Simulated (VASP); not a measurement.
Computed with PBEsol GGA, VASP's PBE PAW potentials (set 64) (plane waves; VASP 6.6.1).

The input files of a VASP run:

**INCAR**
```
! general
SYSTEM  = PbO
PREC    = Accurate
ENCUT   = 520
LREAL   = .False.
LASPH   = .True.
ICHARG  = 11

! electronic loop
EDIFF   = 1E-7
NELM    = 100
ALGO    = Normal
LMAXMIX = 4

! smearing
ISMEAR  = 0
SIGMA   = 0.05

! functional
GGA     = PS

! output
LWAVE   = .False.
LCHARG  = .False.
LORBIT  = 11
```

**POSCAR**
```
PbO
1
    3.1582674367     0.0000000000     0.0000000000
    0.0000000000     3.1582674367     0.0000000000
    0.0000000000     0.0000000000     3.1582674367
Pb O
1 1
Direct
  0.0000000000   0.0000000000   0.0000000000
  0.5000000000   0.5000000000   0.5000000000
```

KPOINTS:
```
k-points along high-symmetry lines
15
Line-mode
Reciprocal
  0.000000   0.000000   0.000000 ! GAMMA
  0.000000   0.500000   0.000000 ! X

  0.000000   0.500000   0.000000 ! X
  0.500000   0.500000   0.000000 ! M

  0.500000   0.500000   0.000000 ! M
  0.000000   0.000000   0.000000 ! GAMMA

  0.000000   0.000000   0.000000 ! GAMMA
  0.500000   0.500000   0.500000 ! R

  0.500000   0.500000   0.500000 ! R
  0.000000   0.500000   0.000000 ! X

  0.500000   0.500000   0.500000 ! R
  0.500000   0.500000   0.000000 ! M
```

POTCAR, in this order: Pb_d O (PBE.64 set). Program: vasp_std. Read from the step before: CHGCAR.

Output

**OUTCAR**
```
 ion  position               nearest neighbor table
   1  0.000  0.000  0.000-   2 2.74   2 2.74   2 2.74   2 2.74   2 2.74   2 2.74   2 2.74   2 2.74
  LATTYP: Found a simple cubic cell.
 ALAT       =     3.1582674367
 Subroutine PRICEL returns:
 Original cell was already a primitive cell.
 Subroutine GETGRP returns: Found 48 space group operations
The static configuration has the point symmetry O_h .
The dynamic configuration has the point symmetry O_h .
 Subroutine INISYM returns: Found 48 space group operations
   k-points           NKPTS =     90   k-points in BZ     NKDIM =     90   number of bands    NBANDS=     14
   number of dos      NEDOS =    301   number of ions     NIONS =      2
   total plane-waves  NPLWV =  13824
   dimension x,y,z NGX =    24 NGY =   24 NGZ =   24
   dimension x,y,z NGXF=    48 NGYF=   48 NGZF=   48
   ions per type =               1   1
   PREC   = accura    normal or accurate (medium, high low for compatibility)
   ISTART =      0    job   : 0-new  1-cont  2-samecut
   ICHARG =     11    charge: 1-file 2-atom 10-const
   ISPIN  =      1    spin polarized calculation?
   LNONCOLLINEAR =      F non collinear calculations
   LSORBIT =      F    spin-orbit coupling
   INIWAV =      1    electr: 0-lowe 1-rand  2-diag
   ENCUT  =  520.0 eV  38.22 Ry    6.18 a.u.   5.87  5.87  5.87*2*pi/ulx,y,z
   NELM   =    100;   NELMIN=  2; NELMDL= -5     # of ELM steps
...
```

**OSZICAR**
```
       N       E                     dE             d eps       ncg     rms          rms(c)
DAV:   1     0.170497282193E+03    0.17050E+03   -0.10854E+04  2544   0.180E+03
DAV:   2     0.232947271251E+01   -0.16817E+03   -0.16345E+03  2802   0.411E+02
DAV:   3    -0.968582240163E+01   -0.12015E+02   -0.11550E+02  3048   0.113E+02
DAV:   4    -0.995353417378E+01   -0.26771E+00   -0.26756E+00  2798   0.183E+01
DAV:   5    -0.996315576355E+01   -0.96216E-02   -0.96213E-02  3288   0.340E+00
DAV:   6    -0.996360431626E+01   -0.44855E-03   -0.44855E-03  3274   0.598E-01
DAV:   7    -0.996361384215E+01   -0.95259E-05   -0.95253E-05  3544   0.714E-02
DAV:   8    -0.996361400430E+01   -0.16215E-06   -0.16199E-06  2838   0.770E-03
DAV:   9    -0.996361400486E+01   -0.55297E-09   -0.10141E-08  1916   0.953E-04
   1 F= -.99636140E+01 E0= -.99634795E+01  d E =-.269010E-03
```

File OUTCAR:
```
 val. band max:        7.4796199112   @ k =   0.0714   0.5000   0.0000

 cond. band min:       7.5823090726   @ k =   0.0714   0.5000   0.0000



 k-point     1 :       0.0000    0.0000    0.0000
  band No.  band energies     occupation
      1     -10.0280      2.00000
      2      -9.4681      2.00000
      3      -9.4681      2.00000
      4      -8.7181      2.00000
      5      -8.7181      2.00000
      6      -8.7181      2.00000
      7      -1.0241      2.00000
      8       5.4414      2.00000
      9       5.4414      2.00000
     10       5.4414      2.00000
     11      16.1205      0.00000
     12      16.1205      0.00000
     13      16.1205      0.00000
     14      17.0438      0.00000

 k-point     2 :       0.0000    0.0357    0.0000
  band No.  band energies     occupation
      1     -10.0191      2.00000
      2      -9.4676      2.00000
      3      -9.4617      2.00000
      4      -8.7208      2.00000
      5      -8.7208      2.00000
      6      -8.7178      2.00000
      7      -1.0352      2.00000
      8       5.4433      2.00000
      9       5.4513      2.00000
     10       5.4513      2.00000
     11      15.7244      0.00000
     12      16.1134      0.00000
     13      16.1134      0.00000
     14      17.0523      0.00000

 k-point     3 :       0.0000    0.0714    0.0000
  band No.  band energies     occupation
      1      -9.9928      2.00000
      2      -9.4661      2.00000
      3      -9.4429      2.00000
      4      -8.7287      2.00000
      5      -8.7287      2.00000
      6      -8.7172      2.00000
      7      -1.0680      2.00000
      8       5.4496      2.00000
      9       5.4806      2.00000
     10       5.4806      2.00000
     11      15.0428      0.00000
     12      16.0919      0.00000
     13      16.0919      0.00000
     14      17.0777      0.00000

 k-point     4 :       0.0000    0.1071    0.0000
  band No.  band energies     occupation
      1      -9.9501      2.00000
...
```

The density is held fixed in this step, so its total energy and stress have no physical meaning. The band edges are taken only from the k-points on the path. Both fall at the same point between X and M, as they would where two bands cross between sampled points, so the 0.10 eV between them doesn't show that there is a gap. Unless said otherwise, spin-orbit coupling is left out, though it shifts the bands of the heavy elements here.

The structure was generated: PbO was put into the CsCl type type (Pm-3m), which need not be its known phase. It was relaxed first, which changed the volume by +50 %.
